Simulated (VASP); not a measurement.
Computed with TPSS meta-GGA, VASP's PBE PAW potentials (set 64) (plane waves; VASP 6.6.1).

The input files of a VASP run:

KPOINTS:
```
Automatic mesh
0
Gamma
9 9 9
0 0 0
```

### INCAR
```
! general
SYSTEM   =  SiC
PREC     =  Accurate
ENCUT    =  520
LREAL    =  .FALSE.
LASPH    =  .TRUE.

! electronic loop
EDIFF    =  1E-6
NELM     =  100
ALGO     =  Normal
LMIXTAU  =  .TRUE.

! smearing
ISMEAR   =  0
SIGMA    =  0.05

! functional
METAGGA  =  TPSS

! ions
IBRION   =  2
NSW      =  60
ISIF     =  3
EDIFFG   =  -0.01

! output
LWAVE    =  .FALSE.
LCHARG   =  .FALSE.
```

File POSCAR:
```
SiC
1
    0.0000000000     2.1800000000     2.1800000000
    2.1800000000     0.0000000000     2.1800000000
    2.1800000000     2.1800000000     0.0000000000
Si C
1 1
Direct
  0.0000000000   0.0000000000   0.0000000000
  0.2500000000   0.2500000000   0.2500000000
```

POTCAR, in this order: Si C (PBE.64 set). Program: vasp_std.

What VASP printed:

File OSZICAR:
```
       N       E                     dE             d eps       ncg     rms          rms(c)
DAV:   1    -0.174933396777E+01   -0.17493E+01   -0.41351E+03   584   0.856E+02
DAV:   2    -0.218496822594E+02   -0.20100E+02   -0.18461E+02   760   0.109E+02
DAV:   3    -0.221793367309E+02   -0.32965E+00   -0.32965E+00   680   0.171E+01
DAV:   4    -0.221801814141E+02   -0.84468E-03   -0.84468E-03   816   0.890E-01
DAV:   5    -0.221801824804E+02   -0.10663E-05   -0.10663E-05   704   0.203E-02    0.942E+00
DAV:   6    -0.209423550298E+02    0.12378E+01   -0.30814E+00   560   0.220E+01    0.494E+00
DAV:   7    -0.182381388740E+02    0.27042E+01   -0.20369E+05   560   0.353E+06    0.207E+00
DAV:   8    -0.210004833802E+02   -0.27623E+01   -0.25866E+00   560   0.237E+01    0.130E+00
DAV:   9    -0.209793301151E+02    0.21153E-01   -0.11067E-01   768   0.266E+00    0.547E-01
DAV:  10    -0.210001811208E+02   -0.20851E-01   -0.21093E-02   680   0.149E+00    0.311E-01
DAV:  11    -0.210067565097E+02   -0.65754E-02   -0.84090E-03   624   0.985E-01    0.209E-01
DAV:  12    -0.210088030797E+02   -0.20466E-02   -0.21613E-03   672   0.362E-01    0.913E-02
DAV:  13    -0.210089858198E+02   -0.18274E-03   -0.44042E-05   632   0.755E-02    0.684E-02
DAV:  14    -0.210091433381E+02   -0.15752E-03   -0.15016E-04   592   0.133E-01    0.170E-02
DAV:  15    -0.210092382573E+02   -0.94919E-04   -0.39580E-05   608   0.543E-02    0.563E-03
DAV:  16    -0.210092413621E+02   -0.31048E-05   -0.37688E-06   640   0.275E-02    0.404E-03
DAV:  17    -0.210092426482E+02   -0.12861E-05   -0.49651E-07   464   0.954E-03    0.273E-03
DAV:  18    -0.210092424685E+02    0.17968E-06   -0.40289E-07   288   0.528E-03
   1 F= -.21009242E+02 E0= -.21009242E+02  d E =-.210092E+02
       N       E                     dE             d eps       ncg     rms          rms(c)
DAV:   1    -0.210091092113E+02    0.13344E-03   -0.10171E-02   592   0.895E-01    0.124E-01
DAV:   2    -0.210092649273E+02   -0.15572E-03   -0.19746E-04   752   0.132E-01    0.661E-02
DAV:   3    -0.210091779468E+02    0.86980E-04   -0.44049E-04   600   0.125E-01    0.162E-02
DAV:   4    -0.210091703105E+02    0.76363E-05   -0.34645E-04   584   0.122E-01    0.169E-02
DAV:   5    -0.210092256991E+02   -0.55389E-04   -0.80478E-05   584   0.606E-02    0.789E-03
DAV:   6    -0.210092264928E+02   -0.79364E-06   -0.37641E-06   656   0.164E-02
   2 F= -.21009226E+02 E0= -.21009226E+02  d E =0.159757E-04
       N       E                     dE             d eps       ncg     rms          rms(c)
DAV:   1    -0.210093324885E+02   -0.10679E-03   -0.26722E-03   592   0.462E-01    0.629E-02
DAV:   2    -0.210093911585E+02   -0.58670E-04   -0.51179E-05   720   0.699E-02    0.334E-02
DAV:   3    -0.210093642746E+02    0.26884E-04   -0.12874E-04   576   0.661E-02    0.905E-03
DAV:   4    -0.210093691352E+02   -0.48607E-05   -0.78968E-05   584   0.562E-02    0.729E-03
DAV:   5    -0.210093809358E+02   -0.11801E-04   -0.12373E-05   576   0.228E-02    0.414E-03
DAV:   6    -0.210093808599E+02    0.75875E-07   -0.46822E-07   304   0.679E-03
   3 F= -.21009381E+02 E0= -.21009381E+02  d E =-.138391E-03
```

File OUTCAR:
```
------------------------ aborting loop because EDIFF is reached ----------------------------------------
  FORCE on cell =-STRESS in cart. coord.  units (eV):
  Direction    XX          YY          ZZ          XY          YZ          ZX
  --------------------------------------------------------------------------------------
  Total        0.0001303      0.0001303      0.0001303      0.0000000      0.0000000      0.0000000
  in kB        0.0100444      0.0100444      0.0100444      0.0000000      0.0000000      0.0000000
  external PRESSURE =       0.0100444 kB  Pullay stress =       0.0000000 kB
  volume of cell :       20.79
      direct lattice vectors                 reciprocal lattice vectors
     0.000000000  2.182290312  2.182290312    -0.229117087  0.229117087  0.229117087
     2.182290312 -0.000000000  2.182290312     0.229117087 -0.229117087  0.229117087
     2.182290312  2.182290312  0.000000000     0.229117087  0.229117087 -0.229117087
  FREE ENERGIE OF THE ION-ELECTRON SYSTEM (eV)
  ---------------------------------------------------
  free  energy   TOTEN  =       -21.0093808599 eV

  energy  without entropy=      -21.0093808599  energy(sigma->0) =      -21.00938086

 reached required accuracy - stopping structural energy minimisation
```
(Selected blocks of OUTCAR.)

File CONTCAR:
```
SiC
   1.00000000000000
     0.0000000000000000    2.1822903118480537    2.1822903118480537
     2.1822903118480537   -0.0000000000000000    2.1822903118480537
     2.1822903118480537    2.1822903118480537    0.0000000000000000
  Si              C
     1     1
Direct
     0.0000000000000000    0.0000000000000000    0.0000000000000000
     0.2500000000000000    0.2500000000000000    0.2500000000000000
```

**OUTCAR**
```
 val. band max:        8.0416633622   @ k =   0.0000   0.0000   0.0000

 cond. band min:       9.5054518760   @ k =   0.4444   0.4444   0.0000


 Fermi energy:         8.3299132153

 k-point     1 :       0.0000    0.0000    0.0000
  band No.  band energies     occupation
      1      -7.6160      2.00000
      2       8.0417      2.00000
      3       8.0417      2.00000
      4       8.0417      2.00000
      5      14.2832      0.00000
      6      15.6257      0.00000
      7      15.6257      0.00000
      8      15.6257      0.00000

 k-point     2 :       0.1111    0.0000    0.0000
  band No.  band energies     occupation
      1      -7.3730      2.00000
      2       6.8118      2.00000
      3       7.8829      2.00000
      4       7.8829      2.00000
      5      14.6087      0.00000
      6      15.9131      0.00000
      7      15.9131      0.00000
      8      15.9344      0.00000

 k-point     3 :       0.2222    0.0000    0.0000
  band No.  band energies     occupation
      1      -6.6586      2.00000
      2       4.3523      2.00000
      3       7.5363      2.00000
      4       7.5363      2.00000
      5      14.2731      0.00000
      6      16.2221      0.00000
      7      16.2221      0.00000
      8      17.2363      0.00000

 k-point     4 :       0.3333    0.0000    0.0000
  band No.  band energies     occupation
      1      -5.5397      2.00000
      2       1.8001      2.00000
      3       7.2115      2.00000
      4       7.2115      2.00000
      5      13.8464      0.00000
      6      15.9016      0.00000
      7      15.9016      0.00000
      8      18.0444      0.00000

 k-point     5 :       0.4444    0.0000    0.0000
  band No.  band energies     occupation
      1      -4.3209      2.00000
      2      -0.1910      2.00000
      3       7.0283      2.00000
      4       7.0283      2.00000
      5      13.6181      0.00000
      6      15.5218      0.00000
      7      15.5218      0.00000
...
```

The compound is SiC in the zinc blende structure. This run relaxes it. The band edges printed are those on the k-mesh, which misses X, where the conduction band of zinc blende SiC has its minimum, so the gap between them is too wide. Symmetry was kept, so distortions that lower it aren't found.
